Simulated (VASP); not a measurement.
Given:

```
Ni3Si
1.0
    3.50357     0.00000     0.00000
    0.00000     3.50357     0.00000
    0.00000     0.00000     3.50357
Si Ni
1 3
Cartesian
  0.00000   0.00000   0.00000
  0.00000   1.75178   1.75178
  1.75178   0.00000   1.75178
  1.75178   1.75178   0.00000
```

Computed with PBE GGA, VASP's PBE PAW potentials (set 64) (plane waves; VASP). Settings: 480 eV cut-off, 8×8×8 Γ-centred mesh, first-order Methfessel-Paxton smearing of 0.10 eV, potentials Si Ni.

Each row applies one change to this cell, which was relaxed at other settings and keeps the small stress of the first row; at a fixed cut-off the stress holds a Pulay part, so it need not integrate to ΔE exactly. The two moves by 0.025 Å are equivalent by symmetry, so the difference between their stresses (0.51 and 0.57 GPa) is numerical noise, and stress differences this small between rows or components carry no meaning. Stress is in GPa, positive when the cell is compressed.

```csv
change,ΔE (meV/atom),σxx,σyy,σzz,"largest shear component, with its sign (GPa)",largest force (eV/Å)
none,0.0,0.47,0.47,0.47,0.00,0.000
atom 4 (Ni) moved by -0.025 Å along z,1.0,0.51,0.51,0.51,0.00,0.314
atom 2 (Ni) moved by 0.050 Å along x,[?],[?],[?],[?],[?],[?]
atom 1 (Si) moved by 0.200 Å along x,[?],[?],[?],[?],[?],[?]
uniaxial strain of +1.5 % along x,1.9,-4.08,-1.81,-1.81,0.00,0.000
uniaxial strain of +1.0 % along x,0.7,-2.60,-1.08,-1.08,0.00,0.000
biaxial strain of -4.0 % in the xz plane,61.4,24.70,16.20,24.70,0.00,0.000
atom 3 (Ni) moved by -0.025 Å along y,1.0,0.57,0.57,0.57,0.00,0.314
```

Task: Fill in the missing entries.

Result: 
- atom 1 (Si) moved by 0.200 Å along x, ΔE (meV/atom): 27.2
- atom 1 (Si) moved by 0.200 Å along x, σxx: 2.99
- atom 1 (Si) moved by 0.200 Å along x, σyy: 2.31
- atom 1 (Si) moved by 0.200 Å along x, σzz: 2.31
- atom 1 (Si) moved by 0.200 Å along x, largest shear component, with its sign (GPa): 0.00
- atom 1 (Si) moved by 0.200 Å along x, largest force (eV/Å): 1.135
- atom 2 (Ni) moved by 0.050 Å along x, ΔE (meV/atom): 3.9
- atom 2 (Ni) moved by 0.050 Å along x, σxx: 0.66
- atom 2 (Ni) moved by 0.050 Å along x, σyy: 0.63
- atom 2 (Ni) moved by 0.050 Å along x, σzz: 0.63
- atom 2 (Ni) moved by 0.050 Å along x, largest shear component, with its sign (GPa): 0.00
- atom 2 (Ni) moved by 0.050 Å along x, largest force (eV/Å): 0.628

Failed runs are left out, and for metals the shear rows, which the mesh's noise covers.

The compound is Ni3Si in the L1_2 structure. The run is not spin-polarised, so no magnetic state was tried.
